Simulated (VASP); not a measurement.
ZrS$_{2}$ (1T layered) is relaxed at rising pressure, each step from the one before. Symmetry mostly holds the structure type, and other phases were not tried. The mesh and the smearing change along the series, which can leave a small step in it.

Here is the system:

```
ZrS2
1.0
    1.84250    -3.19130     0.00000
    1.84250     3.19130     0.00000
    0.00000     0.00000     6.34901
Zr S
1 2
Direct
  0.00000   0.00000   0.00000
  0.33333   0.66667   0.22828
  0.66667   0.33333   0.77172
```

The numbers are results of PBE GGA, VASP's PBE PAW potentials (set 64) (plane waves; VASP), not measurements. Run with 500 eV cut-off, Γ-centred meshes as listed, Gaussian smearing of 0.050 eV up to 10 GPa and first-order Methfessel–Paxton smearing of 0.1 eV from 20 GPa, potentials Zr_sv S.

Without a dispersion term in the relaxation, distances and binding between the weakly bound layers, chains or molecules are unreliable, and so is what depends on them.

| P (GPa) | V (Å³/atom) | H − H(0) (eV/atom) | space group | k-mesh |
|---|---|---|---|---|
| 0 | 24.89 | 0.000 | P-3m1 | 7×7×4 |
| 5 | 20.87 | 0.699 | P-3m1 | 7×7×4 |
| 10 | (withheld) | (withheld) | P-3m1 | 7×7×4 |
| 20 | (withheld) | (withheld) | P-3m1 | 10×10×6 |
| 30 | 16.33 | 3.533 | P-3m1 | 11×11×6 |
| 45 | 14.85 | 4.991 | P-3m1 | 11×11×6 |

### Question
What belongs in the gaps?

### Answer

- 10, V (Å³/atom): 19.42
- 10, H − H(0) (eV/atom): 1.327
- 20, V (Å³/atom): 17.59
- 20, H − H(0) (eV/atom): 2.476

Pressures at which the relaxation failed are left out.

The compound is ZrS2 in the 1T layered structure.
